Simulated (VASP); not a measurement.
Given:

```
CELL_PARAMETERS angstrom
      7.24888     0.00000     0.00000
      0.00000     7.24888     0.00000
      0.00000     0.00000     7.24888
ATOMIC_POSITIONS crystal
  B  0.50000 0.00000 0.00000
  B  0.75041 0.24888 0.99772
  B  0.75025 0.00109 0.25201
  B  0.00000 0.00000 0.00000
  B  0.25000 0.25000 0.00000
  B  0.50301 0.50684 0.99662
  B  0.75000 0.75000 0.00000
  B  0.25000 0.00000 0.25000
  B  0.49859 0.25375 0.25366
  B  0.74701 0.49571 0.24960
  B  0.49766 0.00476 0.50159
  B  0.74559 0.25164 0.49967
  B  0.75000 0.00000 0.75000
  B  0.00000 0.50000 0.00000
  B  0.25000 0.75000 0.00000
  B  0.00000 0.25000 0.25000
  B  0.24987 0.49359 0.24745
  B  0.49817 0.75454 0.24691
  B  0.00000 0.00000 0.50000
  B  0.25233 0.25606 0.50396
  B  0.75103 0.74980 0.49725
  B  0.25000 0.00000 0.75000
  B  0.49863 0.24648 0.75033
  B  0.75170 0.50654 0.74799
  B  0.00000 0.75000 0.25000
  B  0.00000 0.50000 0.50000
  B  0.25000 0.75000 0.50000
  B  0.00000 0.25000 0.75000
  B  0.25000 0.50000 0.75000
  B  0.50000 0.75000 0.75000
  B  0.00000 0.75000 0.75000
  N  0.61866 0.11957 0.12632
  N  0.87670 0.37414 0.12826
  N  0.88178 0.12942 0.37380
  N  0.12500 0.12500 0.12500
  N  0.38133 0.37366 0.12108
  N  0.62737 0.62637 0.12801
  N  0.87500 0.87500 0.12500
  N  0.37326 0.12790 0.36923
  N  0.87272 0.62825 0.37070
  N  0.63033 0.13159 0.62966
  N  0.87367 0.37835 0.62951
  N  0.87500 0.12500 0.87500
  N  0.12500 0.62500 0.12500
  N  0.37500 0.87500 0.12500
  N  0.12500 0.37500 0.37500
  N  0.38002 0.62581 0.37565
  N  0.62500 0.87500 0.37500
  N  0.12500 0.12500 0.62500
  N  0.37846 0.37496 0.61867
  N  0.62592 0.61965 0.61895
  N  0.87500 0.87500 0.62500
  N  0.37500 0.12500 0.87500
  N  0.62500 0.37500 0.87500
  N  0.87500 0.62500 0.87500
  N  0.12500 0.87500 0.37500
  N  0.12500 0.62500 0.62500
  N  0.37500 0.87500 0.62500
  N  0.12500 0.37500 0.87500
  N  0.37500 0.62500 0.87500
  N  0.62500 0.87500 0.87500
  N  0.12500 0.87500 0.87500
  C  0.50438 0.49327 0.50069
```
Cell charge +1.

All values below come from PBE GGA, VASP's PBE PAW potentials (set 64) (plane waves; VASP). Numerical set-up: PREC = Normal, LREAL = Auto, ISYM = 0, NELECT = 251.0, EDIFF = 1E-5, 400 eV cut-off, 1×1×1 Γ-centred mesh, Gaussian smearing of 0.050 eV, potentials B N C. Starting moments (MAGMOM): 63*0.0159. The cell's moment is fixed (NUPDOWN = 1).

The cell is charged, with a uniform compensating background. The supercell is sampled at Γ alone, which is coarse: total energies, pressure and levels can be off, energies of defects by several tenths of an eV.

Task: The ions are relaxed. Which structure does the run end with?

Result: 
```
CELL_PARAMETERS angstrom
      7.24888     0.00000     0.00000
      0.00000     7.24888     0.00000
      0.00000     0.00000     7.24888
ATOMIC_POSITIONS crystal
  B  0.50023 0.99960 0.99897
  B  0.75101 0.24963 0.99862
  B  0.75101 0.99918 0.24905
  B  0.00075 0.99986 0.99928
  B  0.25079 0.24965 0.99952
  B  0.50065 0.50003 0.00050
  B  0.75102 0.74985 0.99957
  B  0.25077 0.00012 0.24904
  B  0.49866 0.24230 0.24170
  B  0.75833 0.50201 0.24172
  B  0.50063 0.00105 0.49947
  B  0.75834 0.24228 0.50138
  B  0.75104 0.00012 0.74931
  B  0.00110 0.50046 0.99898
  B  0.25011 0.75057 0.00092
  B  0.00141 0.24964 0.24904
  B  0.25120 0.49849 0.25165
  B  0.50218 0.74946 0.25168
  B  0.00112 0.99958 0.49984
  B  0.25119 0.25228 0.49787
  B  0.74840 0.74950 0.49790
  B  0.25010 0.00149 0.74999
  B  0.50219 0.25226 0.74887
  B  0.74839 0.49850 0.74886
  B  0.00051 0.74985 0.24906
  B  0.99957 0.50002 0.49942
  B  0.24782 0.75283 0.50299
  B  0.00052 0.24964 0.74928
  B  0.24785 0.50362 0.75225
  B  0.49709 0.75282 0.75225
  B  0.99914 0.75057 0.74999
  N  0.62668 0.12457 0.12399
  N  0.87608 0.37397 0.12399
  N  0.87608 0.12457 0.37336
  N  0.12629 0.12496 0.12435
  N  0.37876 0.37556 0.12762
  N  0.62507 0.62186 0.12762
  N  0.87569 0.87434 0.12438
  N  0.37876 0.12818 0.37497
  N  0.87245 0.62189 0.37499
  N  0.62510 0.12817 0.62129
  N  0.87247 0.37554 0.62126
  N  0.87570 0.12497 0.87376
  N  0.12642 0.62473 0.12622
  N  0.37592 0.87424 0.12622
  N  0.12562 0.37527 0.37469
  N  0.37643 0.62426 0.38247
  N  0.62538 0.87505 0.37470
  N  0.12644 0.12684 0.62414
  N  0.37644 0.38309 0.62360
  N  0.61760 0.62422 0.62363
  N  0.87386 0.87425 0.62415
  N  0.37594 0.12685 0.87362
  N  0.62538 0.37528 0.87445
  N  0.87383 0.62472 0.87364
  N  0.12552 0.87512 0.37502
  N  0.12355 0.62616 0.62555
  N  0.37449 0.87710 0.62553
  N  0.12553 0.37562 0.87455
  N  0.37452 0.62614 0.87652
  N  0.62507 0.87516 0.87456
  N  0.12514 0.87552 0.87494
  C  0.48854 0.51216 0.51152
```
Cell charge +1. The cell ends with 1.00 μB, on the first 30 sites 0.00 0.00 0.00 0.00 0.00 0.00 0.00 0.00 0.04 0.04 0.00 0.04 0.00 0.00 0.00 0.00 0.00 0.00 0.00 0.00 0.00 0.00 0.00 0.00 0.00 0.00 0.01 0.00 0.01 0.01 μB.

Task: How much energy does the relaxation gain?

Result: The energy (σ→0) changes by -28.1 meV/atom, in 16 ionic steps.

The cell is a supercell with a defect, built from BN (zinc blende): C_B-vac_N, charge +1.
